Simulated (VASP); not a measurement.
# YP (F-43m) in VASP: settings compared

YP is run at these levels: PBEsol, r2SCAN+rVV10; tasks: single point.

Program: VASP 6.6.1. These are calculated values, not measurements. Logs are shortened: lines on timing, memory, paths and dates and some standing lists are left out, and cuts for length are marked.

## 1. The cell of the first run

Symmetry: F-43m, No. 216, cubic system. The conventional cell has a = 6.224 Å, b = 6.224 Å, c = 6.224 Å, α = 90.00°, β = 90.00°, γ = 90.00°. Y (site symmetry -43m) has 4 P at 2.70 Å within 3.6 Å. P (site symmetry -43m) has 4 Y at 2.70 Å within 3.6 Å.

## 2. Single point, PBEsol

Input file INCAR:

```
SYSTEM = YP
  ALGO = Normal
  EDIFF = 1E-6
  ENCUT = 500
  GGA = PS
  GGA_COMPAT = .FALSE.
  ISIF = 2
  ISMEAR = -1
  LASPH = .TRUE.
  LCHARG = .FALSE.
  LREAL = .FALSE.
  LWAVE = .FALSE.
  NBANDS = 15
  NELM = 120
  PREC = Accurate
  SIGMA = 0.03
```

Input file KPOINTS:

```
k-points
0
G
  6 6 6
  0 0 0
```

Input file POSCAR:

```
YP
1.0
    0.0000000000      3.1120282366      3.1120282366
    3.1120282366      0.0000000000      3.1120282366
    3.1120282366      3.1120282366      0.0000000000
Y P
1 1
Direct
    0.0000000000      0.0000000000      0.0000000000
    0.2500000000      0.2500000000      0.2500000000
```

Potentials or basis: VASP PAW PBE potentials, release 64 (Y_sv, P).

On the command line:

```
cat potpaw_PBE.64/Y_sv/POTCAR potpaw_PBE.64/P/POTCAR > POTCAR
mpirun -np 1 vasp_std > vasp.out
```

OUTCAR:

```text
SYSTEM = YP
   EDIFF = 1E-6
   ENCUT = 500
   GGA = PS
   ISIF = 2
   ISMEAR = -1
   LASPH = .TRUE.
   LREAL = .FALSE.
   NELM = 120
   PREC = Accurate

 ion  position               nearest neighbor table
   1  0.000  0.000  0.000-   2 2.70   2 2.70   2 2.70   2 2.70
   2  0.250  0.250  0.250-   1 2.70   1 2.70   1 2.70   1 2.70

  LATTYP: Found a face centered cubic cell.
 ALAT       =     6.2240564732

  Lattice vectors:

 A1 = (   0.0000000000,   3.1120282366,   3.1120282366)
 A2 = (   3.1120282366,   0.0000000000,   3.1120282366)
 A3 = (   3.1120282366,   3.1120282366,   0.0000000000)

Analysis of symmetry for initial positions (statically):
=====================================================================
 Subroutine PRICEL returns:
 Original cell was already a primitive cell.

 Routine SETGRP: Setting up the symmetry group for a
 face centered cubic supercell.

 Subroutine GETGRP returns: Found 24 space group operations
 (whereof 24 operations were pure point group operations)
 out of a pool of 48 trial point group operations.

The static configuration has the point symmetry T_d .

Analysis of symmetry for dynamics (positions and initial velocities):
=====================================================================
 Subroutine PRICEL returns:
 Original cell was already a primitive cell.

 Routine SETGRP: Setting up the symmetry group for a
 face centered cubic supercell.

 Subroutine GETGRP returns: Found 24 space group operations
 (whereof 24 operations were pure point group operations)
 out of a pool of 48 trial point group operations.

The dynamic configuration has the point symmetry T_d .

 Subroutine INISYM returns: Found 24 space group operations
 (whereof 24 operations are pure point group operations),
 and found     1 'primitive' translations

----------------------------------------------------------------------------------------

                                     Primitive cell

  volume of cell :      60.2782

  direct lattice vectors                    reciprocal lattice vectors
     0.000000000  3.112028237  3.112028237    -0.160666923  0.160666923  0.160666923
     3.112028237  0.000000000  3.112028237     0.160666923 -0.160666923  0.160666923
     3.112028237  3.112028237  0.000000000     0.160666923  0.160666923 -0.160666923

  length of vectors
     4.401072539  4.401072539  4.401072539     0.278283273  0.278283273  0.278283273

  position of ions in fractional coordinates (direct lattice)
     0.000000000  0.000000000  0.000000000
     0.250000000  0.250000000  0.250000000

  ion indices of the primitive-cell ions
   primitive index   ion index
                 1           1
                 2           2

----------------------------------------------------------------------------------------

 KPOINTS: k-points

Automatic generation of k-mesh.
 Grid dimensions read from file:
 generate k-points for:    6    6    6

 Generating k-lattice:

  Cartesian coordinates                     Fractional coordinates (reciprocal lattice)
    -0.026777820  0.026777820  0.026777820     0.166666667  0.000000000  0.000000000
     0.026777820 -0.026777820  0.026777820     0.000000000  0.166666667  0.000000000
     0.026777820  0.026777820 -0.026777820     0.000000000  0.000000000  0.166666667

  Length of vectors
     0.046380546  0.046380546  0.046380546

  Shift w.r.t. Gamma in fractional coordinates (k-lattice)
     0.000000000  0.000000000  0.000000000

 Subroutine IBZKPT returns following result:
 ===========================================

 Found     16 irreducible k-points:

 Following reciprocal coordinates:
            Coordinates               Weight
  0.000000  0.000000  0.000000      1.000000
  0.166667  0.000000  0.000000      8.000000
  0.333333  0.000000  0.000000      8.000000
  0.500000  0.000000  0.000000      4.000000
  0.166667  0.166667  0.000000      6.000000
  0.333333  0.166667  0.000000     24.000000
[... 8 lines left out ...]
 -0.333333  0.333333  0.166667     24.000000
 -0.333333  0.500000  0.166667     12.000000
   k-points           NKPTS =     16   k-points in BZ     NKDIM =     16   number of bands    NBANDS=     15
   number of dos      NEDOS =    301   number of ions     NIONS =      2
   total plane-waves  NPLWV =  32768
   dimension x,y,z NGX =    32 NGY =   32 NGZ =   32
   dimension x,y,z NGXF=    64 NGYF=   64 NGZF=   64
   ions per type =               1   1
   NGX,Y,Z   is equivalent  to a cutoff of  12.09, 12.09, 12.09 a.u.
   NGXF,Y,Z  is equivalent  to a cutoff of  24.18, 24.18, 24.18 a.u.
 SYSTEM =  YP
   PREC   = accura    normal or accurate (medium, high low for compatibility)
   ISTART =      0    job   : 0-new  1-cont  2-samecut
   ICHARG =      2    charge: 1-file 2-atom 10-const
   ISPIN  =      1    spin polarized calculation?
   LNONCOLLINEAR =      F non collinear calculations
   LSORBIT =      F    spin-orbit coupling
   LASPH  =      T    aspherical Exc in radial PAW
   ENCUT  =  500.0 eV  36.75 Ry    6.06 a.u.   8.02  8.02  8.02*2*pi/ulx,y,z
   NELM   =    120;   NELMIN=  2; NELMDL= -5     # of ELM steps
   EDIFF  = 0.1E-05   stopping-criterion for ELM
   LREAL  =      F    real-space projection
   EDIFFG = 0.1E-04   stopping-criterion for IOM
   NSW    =      0    number of steps for IOM
   IBRION =     -1    ionic relax: 0-MD 1-quasi-New 2-CG
   NFREE  =      0    steps in history (QN), initial steepest desc. (CG)
   ISIF   =      2    stress and relaxation
   ISYM   =      2    0-nonsym 1-usesym 2-fastsym
   POTIM  = 0.5000    time-step for ionic-motion
   TEBEG  =    0.0;   TEEND  =   0.0 temperature during run
   PSTRESS=    0.0 pullay stress
   NELECT =      16.0000    total number of electrons
   NUPDOWN=      -1.0000    fix difference up-down
   EMIN   =  10.00;   EMAX   =-10.00  energy-range for DOS
   EFERMI =   0.00;   METHOD = LEGACY
   ISMEAR =    -1;   SIGMA  =   0.03  broadening in eV -4-tet -1-fermi 0-gaus
   EFERMI_NEDOS =   21; number of points for ismear=-14 and -15
   IALGO  =     38    algorithm
   IMIX   =      4    mixing-type and parameters
     AMIX     =   0.40;   BMIX     =  1.00
     AMIX_MAG =   1.60;   BMIX_MAG =  1.00
  volume/ion in A,a.u.               =      30.14       203.39
  Fermi-wavevector in a.u.,A,eV,Ry     =   1.052110  1.988200 15.060782  1.106936
  Thomas-Fermi vector in A             =   2.187180
   LORBIT       =      0    0 simple, 1 ext, 2 COOP (PROOUT), +10 PAW based schemes
   GGA     = PS    functional components
   LHFCALC =     F    Hartree Fock is set to
   AEXX    =    0.0000 exact exchange contribution
   IVDW    =     0    specifies the selected vdW correction
   LEPSILON=     F    determine dielectric tensor
   LRPA    =     F    only Hartree local field effects (RPA)
 non-spin polarized calculation
  energy-cutoff  :      500.00
  volume of cell :       60.28
 maximum number of plane-waves:      1544
   NGX = 17   NGY = 17   NGZ = 17

 number of electron      15.9999999 magnetization

 Free energy of the ion-electron system (eV)
  ---------------------------------------------------
  ext. energy  EPLUGINS =         0.00000000
  ---------------------------------------------------
  free energy    TOTEN  =       -14.65911861 eV

  energy without entropy =      -14.65911861  energy(sigma->0) =      -14.65911861

 E-fermi :   2.2126     XC(G=0):  -8.7861

 val. band max:        1.5250710784   @ k =   0.5000   0.5000   0.0000
 cond. band min:       3.0383282599   @ k =   0.5000   0.5000   0.0000
 fundamental gap:      1.5132571815
 Fermi energy:         2.2125892021

 k-point     1 :       0.0000    0.0000    0.0000
  band No.  band energies     occupation
      1     -39.8966      2.00000
      2     -19.9054      2.00000
      3     -19.9054      2.00000
      4     -19.9054      2.00000
      5      -7.1166      2.00000
      6       0.6437      2.00000
      7       0.6437      2.00000
      8       0.6437      2.00000
      9       4.4486      0.00000
     10       4.9045      0.00000
     11       4.9045      0.00000
     12       8.5405      0.00000
     13       8.5405      0.00000
     14       8.5405      0.00000
     15      10.7166      0.00000

 k-point     2 :       0.1667    0.0000    0.0000
  band No.  band energies     occupation
      1     -39.8954      2.00000
      2     -19.9328      2.00000
      3     -19.9091      2.00000
      4     -19.9091      2.00000
      5      -6.9474      2.00000
      6       0.2508      2.00000
      7       0.7428      2.00000
      8       0.7428      2.00000
      9       4.7614      0.00000
     10       4.7614      0.00000
     11       5.3123      0.00000
     12       7.9459      0.00000
     13       8.7419      0.00000
     14       8.7419      0.00000
     15       9.3657      0.00000

 k-point     3 :       0.3333    0.0000    0.0000
  band No.  band energies     occupation
      1     -39.8929      2.00000
      2     -19.9867      2.00000
      3     -19.9165      2.00000
      4     -19.9165      2.00000
      5      -6.6016      2.00000
      6      -0.1682      2.00000
      7       0.9071      2.00000
      8       0.9071      2.00000
      9       4.8800      0.00000
     10       4.8800      0.00000
     11       5.7174      0.00000
     12       7.0564      0.00000
     13       7.7992      0.00000
     14       7.7992      0.00000
     15       9.2212      0.00000

 k-point     4 :       0.5000    0.0000    0.0000
  band No.  band energies     occupation
      1     -39.8917      2.00000
      2     -20.0132      2.00000
      3     -19.9201      2.00000
      4     -19.9201      2.00000
      5      -6.4261      2.00000
      6      -0.2501      2.00000
      7       0.9660      2.00000
      8       0.9660      2.00000
      9       5.0834      0.00000
     10       5.3255      0.00000
     11       5.3255      0.00000
     12       6.7980      0.00000
     13       6.8369      0.00000
     14       6.8369      0.00000
     15      10.8518      0.00000
[... 163 lines left out ...]
 k-point    14 :       0.5000    0.3333    0.1667
  band No.  band energies     occupation
      1     -39.8913      2.00000
      2     -19.9909      2.00000
      3     -19.9456      2.00000
      4     -19.9283      2.00000
      5      -6.3695      2.00000
      6      -0.1780      2.00000
      7       0.7707      2.00000
      8       1.2235      2.00000
      9       3.7732      0.00000
     10       4.9190      0.00000
     11       5.6922      0.00000
     12       6.9690      0.00000
     13       7.8122      0.00000
     14       8.7534      0.00000
     15       9.8348      0.00000

 k-point    15 :      -0.3333    0.3333    0.1667
  band No.  band energies     occupation
      1     -39.8904      2.00000
      2     -19.9970      2.00000
      3     -19.9567      2.00000
      4     -19.9337      2.00000
      5      -6.2535      2.00000
      6       0.1366      2.00000
      7       0.4289      2.00000
      8       1.3308      2.00000
      9       3.4953      0.00000
     10       4.7910      0.00000
     11       5.5476      0.00000
     12       6.9594      0.00000
     13       7.4919      0.00000
     14       9.1606      0.00000
     15      10.7219      0.00000

 k-point    16 :      -0.3333    0.5000    0.1667
  band No.  band energies     occupation
      1     -39.8900      2.00000
      2     -20.0015      2.00000
      3     -19.9549      2.00000
      4     -19.9421      2.00000
      5      -6.1953      2.00000
      6      -0.1967      2.00000
      7       0.8584      2.00000
      8       1.5000      2.00000
      9       3.0650      0.00000
     10       4.7595      0.00000
     11       5.8309      0.00000
     12       6.3498      0.00000
     13       7.3420      0.00000
     14      10.3953      0.00000
     15      10.9671      0.00000

------------------------ aborting loop because EDIFF is reached ----------------------------------------

  FORCE on cell =-STRESS in cart. coord.  units (eV):
  Direction    XX          YY          ZZ          XY          YZ          ZX
  --------------------------------------------------------------------------------------
  -------------------------------------------------------------------------------------
  Total       -0.0075113     -0.0075113     -0.0075113      0.0000000     -0.0000000      0.0000000
  in kB       -0.1996482     -0.1996482     -0.1996482      0.0000000     -0.0000000      0.0000000
  external PRESSURE =      -0.1996482 kB  Pullay stress =       0.0000000 kB

 VOLUME and BASIS-vectors are now :
 -----------------------------------------------------------------------------
  energy-cutoff  :      500.00
  volume of cell :       60.28
      direct lattice vectors                 reciprocal lattice vectors
     0.000000000  3.112028237  3.112028237    -0.160666923  0.160666923  0.160666923
     3.112028237  0.000000000  3.112028237     0.160666923 -0.160666923  0.160666923
     3.112028237  3.112028237  0.000000000     0.160666923  0.160666923 -0.160666923

 POSITION                                       TOTAL-FORCE (eV/Angst)
 -----------------------------------------------------------------------------------
      0.00000      0.00000      0.00000        -0.000000     -0.000000     -0.000000
      1.55601      1.55601      1.55601         0.000000      0.000000      0.000000
 -----------------------------------------------------------------------------------
    total drift:                                0.000000      0.000000      0.000000

  FREE ENERGIE OF THE ION-ELECTRON SYSTEM (eV)
  ---------------------------------------------------
  free  energy   TOTEN  =       -14.6591186084 eV

  energy  without entropy=      -14.6591186084  energy(sigma->0) =      -14.65911861
```

Wall time 8.1 s (1 thread of Intel Xeon 8259CL, shared host); peak memory 0.19 GiB.

Results:

- Free energy: -14.6591 eV
- Pressure: 0.0 GPa
- Band gap on the k mesh: 1.51 eV

Caveat: the structure was generated, so it needn't be the stable form of YP; the PAW data sets were made with another functional, which shifts forces and pressure a little. A k mesh can miss the band edges.

[end of part 1 of 2]
